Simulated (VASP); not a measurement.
Calculation: PBE GGA, VASP's PBE PAW potentials (set 64) (plane waves; VASP 6.6.1).

The input files of a VASP run:

### POSCAR
```
AlGa31As32
1
   11.5222104212    -0.0000000000    -0.0000000000
   -0.0000000000    11.5222104212     0.0000000000
    0.0000000000     0.0000000000    11.5222104212
Ga As Al
31 32 1
Direct
  0.5000000000   0.0000000000   0.0000000000
  0.7500000000   0.2500000000   0.0000000000
  0.7500000000   0.0000000000   0.2500000000
  0.0000000000   0.0000000000   0.0000000000
  0.2500000000   0.2500000000   0.0000000000
  0.5000000000   0.5000000000   0.0000000000
  0.7500000000   0.7500000000   0.0000000000
  0.2500000000   0.0000000000   0.2500000000
  0.5000000000   0.2500000000   0.2500000000
  0.7500000000   0.5000000000   0.2500000000
  0.5000000000   0.0000000000   0.5000000000
  0.7500000000   0.2500000000   0.5000000000
  0.7500000000   0.0000000000   0.7500000000
  0.0000000000   0.5000000000   0.0000000000
  0.2500000000   0.7500000000   0.0000000000
  0.0000000000   0.2500000000   0.2500000000
  0.2500000000   0.5000000000   0.2500000000
  0.5000000000   0.7500000000   0.2500000000
  0.0000000000   0.0000000000   0.5000000000
  0.2500000000   0.2500000000   0.5000000000
  0.7500000000   0.7500000000   0.5000000000
  0.2500000000   0.0000000000   0.7500000000
  0.5000000000   0.2500000000   0.7500000000
  0.7500000000   0.5000000000   0.7500000000
  0.0000000000   0.7500000000   0.2500000000
  0.0000000000   0.5000000000   0.5000000000
  0.2500000000   0.7500000000   0.5000000000
  0.0000000000   0.2500000000   0.7500000000
  0.2500000000   0.5000000000   0.7500000000
  0.5000000000   0.7500000000   0.7500000000
  0.0000000000   0.7500000000   0.7500000000
  0.6250000000   0.1250000000   0.1250000000
  0.8750000000   0.3750000000   0.1250000000
  0.8750000000   0.1250000000   0.3750000000
  0.1250000000   0.1250000000   0.1250000000
  0.3750000000   0.3750000000   0.1250000000
  0.6250000000   0.6250000000   0.1250000000
  0.8750000000   0.8750000000   0.1250000000
  0.3750000000   0.1250000000   0.3750000000
  0.6254130000   0.3791350000   0.3785160000
  0.8750000000   0.6250000000   0.3750000000
  0.6250000000   0.1250000000   0.6250000000
  0.8750000000   0.3750000000   0.6250000000
  0.8750000000   0.1250000000   0.8750000000
  0.1250000000   0.6250000000   0.1250000000
  0.3750000000   0.8750000000   0.1250000000
  0.1250000000   0.3750000000   0.3750000000
  0.3759360000   0.6266890000   0.3753570000
  0.6250000000   0.8750000000   0.3750000000
  0.1250000000   0.1250000000   0.6250000000
  0.3760740000   0.3791450000   0.6264650000
  0.6228940000   0.6213760000   0.6265390000
  0.8750000000   0.8750000000   0.6250000000
  0.3750000000   0.1250000000   0.8750000000
  0.6250000000   0.3750000000   0.8750000000
  0.8750000000   0.6250000000   0.8750000000
  0.1250000000   0.8750000000   0.3750000000
  0.1250000000   0.6250000000   0.6250000000
  0.3750000000   0.8750000000   0.6250000000
  0.1250000000   0.3750000000   0.8750000000
  0.3750000000   0.6250000000   0.8750000000
  0.6250000000   0.8750000000   0.8750000000
  0.1250000000   0.8750000000   0.8750000000
  0.4995300000   0.4975620000   0.5034130000
```

INCAR:
```
SYSTEM  =  AlGa31As32
PREC  =  Normal; ENCUT  =  400; LREAL  =  Auto
LASPH  =  T; ISYM  =  0; NELECT  =  257.0
EDIFF  =  1E-5; NELM  =  100; NELMIN  =  4
ALGO  =  Fast; LMAXMIX  =  4
ISMEAR  =  0; SIGMA  =  0.05
GGA  =  PE
ISPIN  =  2; MAGMOM  =  64*0.0156; NUPDOWN  =  1
IBRION  =  2; NSW  =  60; ISIF  =  2
EDIFFG  =  -0.03
LWAVE  =  T; LCHARG  =  F; LORBIT  =  10
```

### KPOINTS
```
Automatic mesh
0
Gamma
1 1 1
0 0 0
```

POTCAR, in this order: Ga As Al (PBE.64 set). Program: vasp_gam.

What VASP printed:

OSZICAR:
```
       N       E                     dE             d eps       ncg     rms          rms(c)
DAV:   1     0.155034888423E+04    0.15503E+04   -0.92867E+04   644   0.112E+03
DAV:   2    -0.643005875150E+02   -0.16146E+04   -0.15321E+04   830   0.202E+02
DAV:   3    -0.257599214124E+03   -0.19330E+03   -0.18885E+03   768   0.724E+01
DAV:   4    -0.263779336599E+03   -0.61801E+01   -0.61339E+01   736   0.136E+01
DAV:   5    -0.263931794608E+03   -0.15246E+00   -0.15199E+00   800   0.210E+00    0.209E+01
RMM:   6    -0.258450402809E+03    0.54814E+01   -0.80811E+00   644   0.393E+00    0.122E+01
RMM:   7    -0.257699125920E+03    0.75128E+00   -0.11619E+01   644   0.460E+00    0.313E+00
RMM:   8    -0.257581748585E+03    0.11738E+00   -0.86184E-01   650   0.194E+00    0.180E+00
RMM:   9    -0.257590406615E+03   -0.86580E-02   -0.48877E-01   644   0.108E+00    0.640E-01
RMM:  10    -0.257570561282E+03    0.19845E-01   -0.61843E-02   646   0.466E-01    0.212E-01
RMM:  11    -0.257576585250E+03   -0.60240E-02   -0.25169E-02   646   0.257E-01    0.211E-01
RMM:  12    -0.257574859602E+03    0.17256E-02   -0.45766E-03   644   0.122E-01    0.536E-02
RMM:  13    -0.257574927819E+03   -0.68217E-04   -0.28041E-03   646   0.733E-02    0.450E-02
RMM:  14    -0.257574922833E+03    0.49861E-05   -0.25601E-04   652   0.335E-02    0.302E-02
RMM:  15    -0.257574892652E+03    0.30182E-04   -0.76320E-05   631   0.159E-02    0.991E-03
RMM:  16    -0.257574893102E+03   -0.45054E-06   -0.31473E-05   439   0.823E-03
   1 F= -.25757489E+03 E0= -.25757429E+03  d E =-.257575E+03  mag=     1.0000
       N       E                     dE             d eps       ncg     rms          rms(c)
DAV:   1    -0.257613700837E+03   -0.38808E-01   -0.14467E+00   728   0.212E+00    0.389E-01
RMM:   2    -0.257621133421E+03   -0.74326E-02   -0.88497E-02   644   0.515E-01    0.129E-01
RMM:   3    -0.257622054348E+03   -0.92093E-03   -0.12411E-02   653   0.203E-01    0.740E-02
RMM:   4    -0.257622122769E+03   -0.68421E-04   -0.23798E-03   659   0.866E-02    0.324E-02
RMM:   5    -0.257622175825E+03   -0.53056E-04   -0.55469E-04   700   0.408E-02    0.210E-02
RMM:   6    -0.257622180927E+03   -0.51029E-05   -0.82385E-05   538   0.173E-02
   2 F= -.25762218E+03 E0= -.25762162E+03  d E =-.472878E-01  mag=     1.0000
       N       E                     dE             d eps       ncg     rms          rms(c)
DAV:   1    -0.257625571615E+03   -0.33958E-02   -0.27717E-01   712   0.931E-01    0.174E-01
RMM:   2    -0.257627017504E+03   -0.14459E-02   -0.17332E-02   644   0.230E-01    0.571E-02
RMM:   3    -0.257627204211E+03   -0.18671E-03   -0.24936E-03   653   0.917E-02    0.321E-02
RMM:   4    -0.257627221505E+03   -0.17294E-04   -0.47382E-04   653   0.389E-02    0.153E-02
RMM:   5    -0.257627232100E+03   -0.10595E-04   -0.11154E-04   591   0.186E-02    0.982E-03
RMM:   6    -0.257627233235E+03   -0.11356E-05   -0.15860E-05   412   0.787E-03
   3 F= -.25762723E+03 E0= -.25762666E+03  d E =-.523401E-01  mag=     1.0000
       N       E                     dE             d eps       ncg     rms          rms(c)
DAV:   1    -0.257629080040E+03   -0.18479E-02   -0.81823E-02   680   0.528E-01    0.100E-01
RMM:   2    -0.257629538846E+03   -0.45881E-03   -0.56261E-03   644   0.133E-01    0.307E-02
RMM:   3    -0.257629610172E+03   -0.71326E-04   -0.85023E-04   653   0.534E-02    0.193E-02
RMM:   4    -0.257629614236E+03   -0.40647E-05   -0.14393E-04   646   0.220E-02    0.873E-03
RMM:   5    -0.257629617040E+03   -0.28034E-05   -0.32285E-05   449   0.104E-02
   4 F= -.25762962E+03 E0= -.25762904E+03  d E =-.238380E-02  mag=     1.0000
       N       E                     dE             d eps       ncg     rms          rms(c)
DAV:   1    -0.257629779483E+03   -0.16525E-03   -0.21626E-02   728   0.272E-01    0.515E-02
RMM:   2    -0.257629905508E+03   -0.12602E-03   -0.15168E-03   644   0.693E-02    0.162E-02
RMM:   3    -0.257629926315E+03   -0.20808E-04   -0.23662E-04   654   0.281E-02    0.105E-02
RMM:   4    -0.257629927680E+03   -0.13644E-05   -0.39539E-05   482   0.116E-02
   5 F= -.25762993E+03 E0= -.25762935E+03  d E =-.269444E-02  mag=     1.0000
       N       E                     dE             d eps       ncg     rms          rms(c)
DAV:   1    -0.257630422543E+03   -0.49623E-03   -0.11127E-02   696   0.200E-01    0.389E-02
RMM:   2    -0.257630475857E+03   -0.53314E-04   -0.69676E-04   644   0.492E-02    0.141E-02
RMM:   3    -0.257630487008E+03   -0.11151E-04   -0.12351E-04   623   0.206E-02    0.907E-03
RMM:   4    -0.257630487123E+03   -0.11486E-06   -0.15159E-05   398   0.796E-03
   6 F= -.25763049E+03 E0= -.25762991E+03  d E =-.559443E-03  mag=     1.0000
       N       E                     dE             d eps       ncg     rms          rms(c)
DAV:   1    -0.257630642665E+03   -0.15566E-03   -0.18550E-02   688   0.259E-01    0.502E-02
RMM:   2    -0.257630731539E+03   -0.88874E-04   -0.11720E-03   644   0.635E-02    0.181E-02
RMM:   3    -0.257630751370E+03   -0.19832E-04   -0.21409E-04   688   0.267E-02    0.119E-02
RMM:   4    -0.257630751540E+03   -0.16935E-06   -0.25350E-05   425   0.103E-02
   7 F= -.25763075E+03 E0= -.25763017E+03  d E =-.823860E-03  mag=     1.0000
```

File OUTCAR:
```
------------------------ aborting loop because EDIFF is reached ----------------------------------------
  FORCE on cell =-STRESS in cart. coord.  units (eV):
  Direction    XX          YY          ZZ          XY          YZ          ZX
  --------------------------------------------------------------------------------------
  Total       16.4564353     16.4469678     16.4497616      0.0485321      0.0000016     -0.0125199
  in kB       17.2360975     17.2261815     17.2291076      0.0508315      0.0000017     -0.0131131
  external PRESSURE =      17.2304622 kB  Pullay stress =       0.0000000 kB
  volume of cell :     1529.70
      direct lattice vectors                 reciprocal lattice vectors
    11.522210421  0.000000000  0.000000000     0.086788903  0.000000000  0.000000000
     0.000000000 11.522210421  0.000000000     0.000000000  0.086788903  0.000000000
     0.000000000  0.000000000 11.522210421     0.000000000  0.000000000  0.086788903
  FREE ENERGIE OF THE ION-ELECTRON SYSTEM (eV)
  ---------------------------------------------------
  free  energy   TOTEN  =      -257.6307515397 eV

  energy  without entropy=     -257.6295963466  energy(sigma->0) =     -257.63017394

 total charge

# of ion       s       p       d       tot
------------------------------------------
    1        1.071   1.138   0.126   2.335
    2        1.073   1.138   0.126   2.337
    3        1.073   1.137   0.126   2.336
    4        1.074   1.138   0.126   2.338
    5        1.073   1.137   0.126   2.336
    6        1.075   1.138   0.126   2.339
    7        1.073   1.138   0.126   2.336
    8        1.073   1.137   0.126   2.336
    9        1.072   1.137   0.126   2.335
   10        1.072   1.136   0.126   2.334
   11        1.075   1.137   0.126   2.338
   12        1.072   1.137   0.126   2.335
   13        1.073   1.138   0.126   2.337
   14        1.072   1.139   0.126   2.337
   15        1.073   1.138   0.126   2.337
   16        1.073   1.137   0.126   2.336
   17        1.072   1.137   0.126   2.335
   18        1.072   1.137   0.126   2.334
   19        1.071   1.137   0.126   2.335
   20        1.072   1.137   0.126   2.335
   21        1.072   1.137   0.126   2.335
   22        1.073   1.138   0.126   2.337
   23        1.072   1.137   0.126   2.335
   24        1.072   1.137   0.126   2.335
   25        1.073   1.137   0.126   2.335
   26        1.075   1.138   0.126   2.338
   27        1.072   1.137   0.126   2.335
   28        1.073   1.139   0.126   2.337
   29        1.072   1.137   0.126   2.335
   30        1.072   1.137   0.126   2.335
   31        1.073   1.138   0.126   2.337
   32        1.207   1.592   0.024   2.823
   33        1.207   1.592   0.024   2.823
   34        1.207   1.592   0.024   2.823
   35        1.208   1.592   0.024   2.824
   36        1.209   1.592   0.024   2.824
   37        1.208   1.592   0.024   2.824
   38        1.208   1.592   0.024   2.824
   39        1.209   1.592   0.024   2.824
   40        1.202   1.615   0.023   2.840
   41        1.208   1.592   0.024   2.824
   42        1.208   1.592   0.024   2.824
   43        1.208   1.592   0.024   2.824
   44        1.208   1.592   0.024   2.824
   45        1.207   1.592   0.024   2.823
   46        1.207   1.592   0.024   2.823
   47        1.209   1.592   0.024   2.824
   48        1.202   1.615   0.023   2.840
   49        1.209   1.592   0.024   2.824
   50        1.207   1.592   0.024   2.823
   51        1.202   1.614   0.023   2.839
   52        1.202   1.615   0.023   2.840
   53        1.207   1.592   0.024   2.823
   54        1.207   1.592   0.024   2.823
   55        1.208   1.592   0.024   2.825
   56        1.207   1.592   0.024   2.823
   57        1.207   1.592   0.024   2.823
   58        1.208   1.592   0.024   2.824
   59        1.208   1.592   0.024   2.824
   60        1.207   1.592   0.024   2.823
   61        1.208   1.592   0.024   2.824
   62        1.207   1.592   0.024   2.823
   63        1.208   1.592   0.024   2.824
   64        0.399   0.363   0.000   0.762
--------------------------------------------------
tot         72.276  86.657   4.662 163.594

 magnetization (x)

# of ion       s       p       d       tot
------------------------------------------
    1        0.012   0.001  -0.000   0.012
    2        0.015   0.001  -0.000   0.016
    3        0.015   0.001  -0.000   0.016
    4        0.018   0.001  -0.000   0.019
    5        0.015   0.001  -0.000   0.016
    6        0.018   0.001  -0.000   0.019
    7        0.015   0.001  -0.000   0.016
    8        0.015   0.001  -0.000   0.016
    9        0.015   0.001  -0.000   0.016
   10        0.015   0.001  -0.000   0.016
   11        0.018   0.001  -0.000   0.019
   12        0.015   0.001  -0.000   0.016
   13        0.015   0.001  -0.000   0.016
   14        0.012   0.001  -0.000   0.012
   15        0.015   0.001  -0.000   0.016
   16        0.015   0.001  -0.000   0.016
   17        0.015   0.001  -0.000   0.016
...
```
(Selected blocks of OUTCAR.)

**CONTCAR**
```
AlGa31As32
   1.00000000000000
    11.5222104212000005    0.0000000000000000    0.0000000000000000
     0.0000000000000000   11.5222104212000005    0.0000000000000000
     0.0000000000000000    0.0000000000000000   11.5222104212000005
  Ga              As              Al
    31    32     1
Direct
     0.5000182494518988    0.0001158511557354    0.0001479258970973
     0.7499926446332795    0.2498427310188580    0.0001734557844314
     0.7499607606819167    0.9998851819901011    0.2500616521394229
     0.9999739004581761    0.9999637036968896    0.9999761003834899
     0.2501781442944570    0.2500755847570260    0.0002694246237762
     0.4999096311235409    0.4998998949942755    0.0001615180223271
     0.7499625762028532    0.7499961515997863    0.0000817658084701
     0.2501574530143319    0.0002933388782494    0.2501459371945581
     0.5004896544550047    0.2507312717587594    0.2507620708074429
     0.7499641357485067    0.5003610710411337    0.2503078927627521
     0.4999293600409278    0.0000471988057604    0.4999099694862505
     0.7498682944617213    0.2502444802864197    0.5001963850667678
     0.7499730219814632    0.0000710651195249    0.7499155884860599
     0.9999259598833562    0.5000234360449085    0.0002282364264409
     0.2498849912209366    0.7500802516809234    0.0001423578182553
     0.0001646990850956    0.2501186658866882    0.2500886502858368
     0.2504545526130359    0.5002600543807824    0.2504283030062157
     0.5002147646653301    0.7500077912942333    0.2501807656811774
     0.9998739629066565    0.9999813880342049    0.5000497795389418
     0.2503264104210680    0.2504083044609640    0.5002628735118133
     0.7493748947590172    0.7493379376205547    0.5004481315641225
     0.2500014904990951    0.9999199411942544    0.7499545244439634
     0.5001571694397328    0.2500587773335942    0.7500833557336166
     0.7502263106179096    0.4995172226932559    0.7504021789465234
     0.9999267553018734    0.7500308115798792    0.2500386074959160
     0.0000340633511249    0.4999442459160153    0.4998862254213594
     0.2501713523129906    0.7499920746713887    0.5000472787015520
     0.0000339806819548    0.2499145196610444    0.7499631889830304
     0.2494771506188301    0.5006154018384628    0.7505412472078832
     0.4998371775492359    0.7499992038906015    0.7501450438934060
     0.9999792297602862    0.7501269209967468    0.7499117357010394
     0.6248244011699157    0.1252103095285179    0.1253455902168404
     0.8749013493402912    0.3750732257819376    0.1251594054688733
     0.8749288093553020    0.1251320919365576    0.3751142590953945
     0.1249898295156595    0.1250099096441528    0.1249921475968979
     0.3751685628553820    0.3750166147171491    0.1253285216842823
     0.6249746704352748    0.6249913781582818    0.1249815906672443
     0.8749902862832628    0.8750206379979526    0.1249884894820493
     0.3751289985162967    0.1253743541244709    0.3751032979431252
     0.6245688490867094    0.3760821700310361    0.3760469263244233
     0.8749376935931132    0.6251325928905231    0.3752624289474905
     0.6249553619954734    0.1250542583144643    0.6250037063968604
     0.8751470647873962    0.3749499683360418    0.6250315074656303
     0.8750225386043181    0.1249932028328334    0.8750121103696673
     0.1250764773888183    0.6248705946597100    0.1251753922177468
     0.3750543901145917    0.8750622183214106    0.1251061442857918
     0.1252217461215087    0.3750540356511619    0.3750823917499211
     0.3755602982626708    0.6248114032434661    0.3755866665375223
     0.6251133597006371    0.8748733009209896    0.3752333892222739
     0.1251164018872326    0.1250893624076391    0.6249185385469881
     0.3751480638166583    0.3757478363767244    0.6252550662134670
     0.6244711955818577    0.6242454923631622    0.6251742072401498
     0.8747439011766903    0.8748531420287869    0.6248503047693305
     0.3750527532598195    0.1250512495941598    0.8749867545024900
     0.6249530740132628    0.3748763751941114    0.8752216314964035
     0.8750919503632961    0.6249339571294135    0.8750773183237206
     0.1250508776309545    0.8750894370827116    0.3750984978840688
     0.1248614686108549    0.6251421725897423    0.6249062418977144
     0.3750334047298753    0.8750147037005904    0.6250431547387021
     0.1248689933243799    0.3749704573514056    0.8752088681751585
     0.3750161722328110    0.6251053872659844    0.8752766304201093
     0.6249095895164117    0.8750911611090928    0.8750461467039534
     0.1249875946823277    0.8750281136523873    0.8749981832317087
     0.4995341298113483    0.5000914107824074    0.5007623193600660
```

The cell is charged, with a uniform compensating background. The supercell is sampled at Γ alone, which is coarse: total energies, pressure and levels can be off, energies of defects by several tenths of an eV.

The cell is a supercell with a defect, built from GaAs (zinc blende): Al_Ga, charge -1. Al has as many valence electrons as Ga, so the extra electron is not bound in a level of the defect: it sits in the conduction band, spread over the whole cell, as the small, nearly even site moments show.
